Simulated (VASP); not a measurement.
Level of theory: PBEsol GGA, VASP's PBE PAW potentials (set 64) (plane waves; VASP).

Input for VASP

**KPOINTS**
```
Regular mesh
0
G
  2 2 3
0 0 0
```

POSCAR:
```
PdI2
1
    7.0428510000     0.0000000000     0.0000000000
    0.0000000000     8.0333760000     0.0000000000
    0.0000000000     0.0000000000     3.9073600000
Pd I
2 4
Direct
  0.0000000000   0.0000000000   0.0000000000
  0.5000000000   0.5000000000   0.5000000000
  0.3031900000   0.3593300000   0.0000000000
  0.6968100000   0.6406700000   0.0000000000
  0.8031900000   0.1406700000   0.5000000000
  0.1968100000   0.8593300000   0.5000000000
```

INCAR:
```
SYSTEM = PdI2
PREC = Accurate; ENCUT = 300; LREAL = .False.
LASPH = .True.
EDIFF = 1E-6; NELM = 100; ALGO = Normal
LMAXMIX = 4
ISMEAR = 0; SIGMA = 0.01
GGA = PS
ISIF = 2
LWAVE = .False.; LCHARG = .False.
```

POTCAR, in this order: Pd I (PBE.64 set). Program: vasp_std.

The run wrote:

**OSZICAR**
```
       N       E                     dE             d eps       ncg     rms          rms(c)
DAV:   1     0.233135830750E+03    0.23314E+03   -0.14249E+04   448   0.908E+02
DAV:   2    -0.557877579920E+01   -0.23871E+03   -0.23145E+03   592   0.206E+02
DAV:   3    -0.202394985730E+02   -0.14661E+02   -0.14386E+02   492   0.567E+01
DAV:   4    -0.206764298858E+02   -0.43693E+00   -0.43606E+00   588   0.106E+01
DAV:   5    -0.206825140822E+02   -0.60842E-02   -0.60824E-02   500   0.128E+00    0.118E+01
DAV:   6    -0.203186004779E+02    0.36391E+00   -0.10853E+00   484   0.100E+01    0.693E+00
DAV:   7    -0.202242148635E+02    0.94386E-01   -0.53166E-01   464   0.798E+00    0.301E+00
DAV:   8    -0.201871285638E+02    0.37086E-01   -0.12464E-01   492   0.299E+00    0.644E-01
DAV:   9    -0.201866424688E+02    0.48610E-03   -0.12989E-02   500   0.817E-01    0.455E-01
DAV:  10    -0.201866957368E+02   -0.53268E-04   -0.27682E-03   484   0.343E-01    0.123E-01
DAV:  11    -0.201865945257E+02    0.10121E-03   -0.63375E-04   492   0.245E-01    0.399E-02
DAV:  12    -0.201866107175E+02   -0.16192E-04   -0.95671E-05   512   0.544E-02    0.520E-02
DAV:  13    -0.201866100615E+02    0.65594E-06   -0.93487E-06   480   0.190E-02
   1 F= -.20186610E+02 E0= -.20186610E+02  d E =-.116543E-45
```

File OUTCAR:
```
------------------------ aborting loop because EDIFF is reached ----------------------------------------
  FORCE on cell =-STRESS in cart. coord.  units (eV):
  Direction    XX          YY          ZZ          XY          YZ          ZX
  --------------------------------------------------------------------------------------
  Total       -3.0766314     -2.4955937     -4.8183449      0.0000000      0.0000000      0.0000000
  in kB      -22.2974929    -18.0864961    -34.9203386      0.0000000      0.0000000      0.0000000
  external PRESSURE =     -25.1014426 kB  Pullay stress =       0.0000000 kB
  volume of cell :      221.07
      direct lattice vectors                 reciprocal lattice vectors
     7.042851000  0.000000000  0.000000000     0.141987953  0.000000000  0.000000000
     0.000000000  8.033376000  0.000000000     0.000000000  0.124480667  0.000000000
     0.000000000  0.000000000  3.907360000     0.000000000  0.000000000  0.255927276
 POSITION                                       TOTAL-FORCE (eV/Angst)
 -----------------------------------------------------------------------------------
      0.00000      0.00000      0.00000         0.000000      0.000000      0.000000
      3.52143      4.01669      1.95368         0.000000      0.000000      0.000000
      2.13532      2.88663      0.00000         0.369122      0.237234      0.000000
      4.90753      5.14674      0.00000        -0.369122     -0.237234      0.000000
      5.65675      1.13006      1.95368         0.369122     -0.237234     -0.000000
      1.38610      6.90332      1.95368        -0.369122      0.237234      0.000000
 -----------------------------------------------------------------------------------
    total drift:                               -0.000000      0.000000      0.000000
  FREE ENERGIE OF THE ION-ELECTRON SYSTEM (eV)
  ---------------------------------------------------
  free  energy   TOTEN  =       -20.1866100615 eV

  energy  without entropy=      -20.1866100615  energy(sigma->0) =      -20.18661006
```
(Selected blocks of OUTCAR.)

At this cut-off the stress carries a Pulay error, which pulls relaxed volumes low.

The structure comes from a computed database's PdI2 entry (Pnnm); how it stands against other phases isn't given here. The cell was not relaxed at this level. The k-mesh is coarse (spacing up to 0.54 per Å, 2π included), so the numbers may not be converged in it.
